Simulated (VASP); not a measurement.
Given:

```yaml
crystal:
  lattice:
    - [2.06295, -3.57314, 0.00000]
    - [2.06295, 3.57314, 0.00000]
    - [0.00000, 0.00000, 6.70342]
  atoms:
    - { symbol: Cd, position: [0.66667, 0.33333, 0.50002] }
    - { symbol: Cd, position: [0.33333, 0.66667, 0.00002] }
    - { symbol: S, position: [0.66667, 0.33333, 0.87698] }
    - { symbol: S, position: [0.33333, 0.66667, 0.37698] }
```

Computed with PBEsol GGA, VASP's PBE PAW potentials (set 64) (plane waves; VASP). Run with 480 eV cut-off, 12×12×6 Γ-centred mesh, Gaussian smearing of 0.050 eV, potentials Cd S.

Each row applies one change to this cell, which was relaxed at other settings and keeps the small stress of the first row; at a fixed cut-off the stress holds a Pulay part, so it need not integrate to ΔE exactly. Stress is in GPa, positive when the cell is compressed; gaps are those on the k-mesh, and 0.00 means metallic.

| change | ΔE (meV/atom) | σxx | σyy | σzz | largest shear component, with its sign (GPa) | gap (eV) |
|---|---|---|---|---|---|---|
| none | 0.0 | 0.35 | 0.35 | 0.41 | 0.00 | 1.10 |
| biaxial strain of +0.5 % in the xy plane with the ions relaxed | -0.1 | -0.35 | -0.35 | -0.02 | 0.00 | 1.09 |
| biaxial strain of -0.5 % in the xy plane with the ions relaxed | 1.2 | 1.06 | 1.06 | 0.92 | 0.00 | 1.11 |
| biaxial strain of +1.0 % in the xy plane with the ions relaxed | 0.9 | -1.01 | -1.01 | -0.44 | 0.00 | 1.07 |
| biaxial strain of -1.0 % in the xy plane with the ions relaxed | 3.5 | 1.81 | 1.81 | 1.45 | 0.00 | 1.12 |
| biaxial strain of +1.5 % in the xy plane with the ions relaxed | 2.9 | -1.65 | -1.65 | -0.85 | 0.00 | 1.05 |
| biaxial strain of -1.5 % in the xy plane with the ions relaxed | 6.9 | 2.58 | 2.58 | 2.02 | 0.00 | 1.13 |
| biaxial strain of +2.0 % in the xy plane with the ions relaxed | 5.9 | -2.26 | -2.26 | -1.21 | 0.00 | 1.02 |
| biaxial strain of -2.0 % in the xy plane with the ions relaxed | 11.5 | 3.40 | 3.40 | 2.60 | 0.00 | 1.14 |
| biaxial strain of +2.5 % in the xy plane with the ions relaxed | 9.8 | -2.84 | -2.84 | -1.56 | 0.00 | 0.99 |
| biaxial strain of -2.5 % in the xy plane with the ions relaxed | 17.3 | 4.24 | 4.24 | 3.23 | 0.00 | 1.15 |
| biaxial strain of +3.0 % in the xy plane with the ions relaxed | 14.6 | -3.40 | -3.40 | -1.88 | 0.00 | 0.96 |
| biaxial strain of -3.0 % in the xy plane with the ions relaxed | 24.4 | 5.10 | 5.10 | 3.90 | 0.00 | 1.16 |

Failed runs are left out, and for metals the shear rows, which the mesh's noise covers.

The compound is CdS in the wurtzite structure.
